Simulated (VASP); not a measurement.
Level of theory: PBE GGA, VASP's PBE PAW potentials (set 64) (plane waves; VASP 6.6.1).

VASP input:

INCAR:
```
SYSTEM = MgS
PREC = Accurate; ENCUT = 300; LREAL = F
LASPH = T
EDIFF = 1E-6; NELM = 100; ALGO = Normal
ISMEAR = 0; SIGMA = 0.05
GGA = PE
ISIF = 2
LWAVE = F; LCHARG = F
```

POSCAR:
```
MgS
1
    0.0000000000     2.5945030000     2.5945030000
    2.5945030000     0.0000000000     2.5945030000
    2.5945030000     2.5945030000     0.0000000000
Mg S
1 1
Direct
  0.0000000000   0.0000000000   0.0000000000
  0.5000000000   0.5000000000   0.5000000000
```

File KPOINTS:
```
Automatic mesh
0
Gamma
11 11 11
0 0 0
```

POTCAR, in this order: Mg S (PBE.64 set). Program: vasp_std.

**Question.** Predict the energy per atom (σ→0), pressure.

**Answer.** 
- energy per atom (σ→0): -4.249 eV/atom
- pressure: 1.37 GPa

**OSZICAR**
```
...
DAV:   6    -0.853770943756E+01    0.36044E+00   -0.92522E-01   944   0.478E+00    0.355E+00
DAV:   7    -0.849746691805E+01    0.40243E-01   -0.23727E-01  1200   0.259E+00    0.232E+00
DAV:   8    -0.849764614631E+01   -0.17923E-03   -0.12786E-02   984   0.943E-01    0.867E-01
DAV:   9    -0.849749265812E+01    0.15349E-03   -0.48712E-04  1136   0.179E-01    0.268E-01
DAV:  10    -0.849753276155E+01   -0.40103E-04   -0.14010E-04  1248   0.771E-02    0.159E-02
DAV:  11    -0.849753005373E+01    0.27078E-05   -0.21347E-05  1096   0.238E-02    0.107E-02
DAV:  12    -0.849753001887E+01    0.34860E-07   -0.39815E-07   544   0.545E-03
   1 F= -.84975300E+01 E0= -.84975300E+01  d E =-.937944E-13
```

The structure comes from a computed database's MgS entry; how it stands against other phases isn't given here. The cell was not relaxed at this level. The pressure is the one at the 300 eV cutoff and includes Pulay stress from the limited basis, so it isn't a converged pressure for this cell.
